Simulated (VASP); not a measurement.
Calculation: HSE06 screened hybrid, VASP's PBE PAW potentials (set 64) (plane waves; VASP).

VASP ran on this input.

KPOINTS:
```
Automatic mesh
0
Gamma
1 1 1
0 0 0
```

POSCAR:
```
Cl2 molecule
1
   11.0000000000     0.0000000000     0.0000000000
    0.0000000000    11.5000000000     0.0000000000
    0.0000000000     0.0000000000    12.0000000000
Cl
2
Direct
  0.5000000000   0.5000000000   0.4169372796
  0.5000000000   0.5000000000   0.5830627204
```

**INCAR**
```
AEXX  =  0.25
ALGO  =  Normal
EDIFF  =  1E-5
ENCUT  =  400
GGA  =  PE
HFSCREEN  =  0.2
ISIF  =  0
ISMEAR  =  0
ISYM  =  3
LASPH  =  .True.
LCHARG  =  .False.
LHFCALC  =  .True.
LREAL  =  .False.
LWAVE  =  .False.
NELM  =  50
NELMIN  =  4
PREC  =  Normal
PRECFOCK  =  Fast
SIGMA  =  0.01
SYSTEM  =  Cl2 molecule
```

POTCAR, in this order: Cl (PBE.64 set). Program: vasp_gam. Read from the step before: WAVECAR.

**Question.** What will the output report for the number of irreducible k-points (NKPTS), largest plane-wave count, number of space-group operations, FFT grid (NGX, NGY, NGZ)?

**Answer.** 
```yaml
number of irreducible k-points (NKPTS): 1
largest_plane_wave_count: 13783
number_of_space_group_operations: 8
FFT grid (NGX, NGY, NGZ): 54 × 56 × 60
```

The cell is a molecule in a box. The box is set by hand; the molecule's bond length comes from PBE.
